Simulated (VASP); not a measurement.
These are vdW-DF2, VASP's PBE PAW potentials (set 64) (plane waves; VASP 6.6.1) values and carry that method's errors.

Input for VASP

### POSCAR
```
MoSe2
27.3185240
  0.0631293352  -0.1093432336   0.0000000000
  0.0631293352   0.1093432336   0.0000000000
  0.0000000000   0.0000000000   0.4999999979
Mo Se
2 4
Cart
  0.0631293352   0.0364478174   0.1249999995
  0.0631293352  -0.0364478174   0.3749999984
  0.0631293352   0.0364478174   0.4370889340
  0.0631293352  -0.0364478174   0.1870889351
  0.0631293352  -0.0364478174   0.0629110639
  0.0631293352   0.0364478174   0.3129110628
```

File KPOINTS:
```
kpoints
0
Gamma
 8 8 2
0 0 0
```

### INCAR
```
AGGAC=0.0
ALGO=Normal
EDIFF=1E-7
ENCUT=520
GGA=ML
ISIF=2
ISMEAR=-5
LASPH=.True.
LCHARG=.True.
LEFG=.True.
LMAXMIX=4
LORBIT=11
LREAL=.False.
LUSE_VDW=.True.
LWAVE=.False.
NEDOS=601
NELM=100
PREC=Accurate
SYSTEM=MoSe2
ZAB_VDW=-1.8867
```

POTCAR, in this order: Mo_sv Se (PBE.64 set). Program: vasp_std.

The run wrote:

OSZICAR:
```
       N       E                     dE             d eps       ncg     rms          rms(c)
DAV:   1     0.445101661303E+03    0.44510E+03   -0.28746E+04  1416   0.153E+03
DAV:   2    -0.713131387435E+00   -0.44581E+03   -0.43674E+03  1597   0.367E+02
DAV:   3    -0.252621639687E+02   -0.24549E+02   -0.24387E+02  1622   0.738E+01
DAV:   4    -0.258588481016E+02   -0.59668E+00   -0.59428E+00  1562   0.107E+01
DAV:   5    -0.258745831418E+02   -0.15735E-01   -0.15728E-01  1672   0.161E+00    0.183E+01
DAV:   6    -0.249588079625E+02    0.91578E+00   -0.33223E+01  1405   0.251E+01    0.901E+00
DAV:   7    -0.236034957968E+02    0.13553E+01   -0.18212E+01  1508   0.183E+01    0.496E+00
DAV:   8    -0.233648238237E+02    0.23867E+00   -0.13258E+00  1700   0.562E+00    0.164E+00
DAV:   9    -0.233667849470E+02   -0.19611E-02   -0.23522E-01  1630   0.226E+00    0.734E-01
DAV:  10    -0.233626170071E+02    0.41679E-02   -0.35727E-02  1756   0.937E-01    0.158E-01
DAV:  11    -0.233631788242E+02   -0.56182E-03   -0.17444E-03  1467   0.269E-01    0.470E-02
DAV:  12    -0.233632167405E+02   -0.37916E-04   -0.44191E-04  1704   0.117E-01    0.195E-02
DAV:  13    -0.233632125021E+02    0.42383E-05   -0.37109E-05  1675   0.295E-02    0.624E-03
DAV:  14    -0.233632131226E+02   -0.62050E-06   -0.36624E-06  1353   0.128E-02    0.200E-03
DAV:  15    -0.233632132533E+02   -0.13063E-06   -0.42806E-07  1322   0.389E-03    0.698E-04
DAV:  16    -0.233632132480E+02    0.52396E-08   -0.77311E-08  1026   0.192E-03
   1 F= -.23363213E+02 E0= -.23363213E+02  d E =0.000000E+00
```

### OUTCAR
```
------------------------ aborting loop because EDIFF is reached ----------------------------------------
  FORCE on cell =-STRESS in cart. coord.  units (eV):
  Direction    XX          YY          ZZ          XY          YZ          ZX
  --------------------------------------------------------------------------------------
  Total       -0.0383729     -0.0383729     -0.0465807      0.0000000      0.0000000      0.0000000
  in kB       -0.4368581     -0.4368582     -0.5303001      0.0000000      0.0000000      0.0000000
  external PRESSURE =      -0.4680055 kB  Pullay stress =       0.0000000 kB
  volume of cell :      140.73
      direct lattice vectors                 reciprocal lattice vectors
     1.724600258 -2.987095752  0.000000000     0.289922258 -0.167386666  0.000000000
     1.724600258  2.987095752  0.000000000     0.289922258  0.167386666  0.000000000
     0.000000000  0.000000000 13.659261942     0.000000000  0.000000000  0.073210398
  FREE ENERGIE OF THE ION-ELECTRON SYSTEM (eV)
  ---------------------------------------------------
  free  energy   TOTEN  =       -23.3632132480 eV

  energy  without entropy=      -23.3632132480  energy(sigma->0) =      -23.36321325

 total charge

# of ion       s       p       d       tot
------------------------------------------
    1        2.250   6.139   3.844  12.233
    2        2.250   6.139   3.844  12.233
    3        1.487   2.306   0.046   3.839
    4        1.487   2.306   0.046   3.839
    5        1.487   2.306   0.046   3.839
    6        1.487   2.306   0.046   3.839
--------------------------------------------------
tot         10.448  21.500   7.873  39.820

 Electric field gradients after diagonalization (V/A^2)
 (convention: |V_zz| > |V_xx| > |V_yy|)
----------------------------------------------------------------------
 ion       V_xx      V_yy      V_zz     asymmetry (V_yy - V_xx)/ V_zz
----------------------------------------------------------------------
   1      37.212    37.207   -74.418       0.000
   2      37.212    37.207   -74.418       0.000
   3      40.730    40.729   -81.459       0.000
   4      40.730    40.729   -81.459       0.000
   5      40.730    40.729   -81.459       0.000
   6      40.730    40.729   -81.459       0.000
```
(Selected blocks of OUTCAR.)

The compound is MoSe2 in the 2H layered structure. It was relaxed first, which changed the volume by +16 %.
